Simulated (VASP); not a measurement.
Data:

```
CELL_PARAMETERS angstrom
      0.00000     3.05222     3.05222
      3.05222     0.00000     3.05222
      3.05222     3.05222     0.00000
ATOMIC_POSITIONS crystal
  Na 0.25000 0.25000 0.25000
  Na 0.75000 0.75000 0.75000
  S  0.00000 0.00000 0.00000
```

Method: PBE GGA, VASP's PBE PAW potentials (set 64) (plane waves; VASP). Settings: 500 eV cut-off, 6×6×6 Γ-centred mesh, Gaussian smearing of 0.050 eV, potentials Na_pv S.

Energy and stress use the plane-wave basis of the starting cell.

Question: The ions, cell shape and volume at an external pressure of 20.0 GPa are relaxed. What does this cell relax into?

Answer: 
```
CELL_PARAMETERS angstrom
      0.00000     2.93294     2.93294
      2.93294     0.00000     2.93294
      2.93294     2.93294     0.00000
ATOMIC_POSITIONS crystal
  Na 0.25000 0.25000 0.25000
  Na 0.75000 0.75000 0.75000
  S  0.00000 0.00000 0.00000
```
Space group Fm-3m (225), at a tolerance of 0.03 Å.

Question: How do energy and volume change from the first to the last step?

Answer: The energy (σ→0) changes by +193.7 meV/atom and the volume by -11.3 %, in 3 ionic steps.

The compound is Na2S in the antifluorite structure. This run relaxes it under an external pressure of 20 GPa, from a cell already compressed to about 10 GPa, so the volume change isn't counted from zero pressure. At 20 GPa real Na2S takes denser structures, and antifluorite is metastable. Symmetry was kept, so distortions that lower it aren't found.
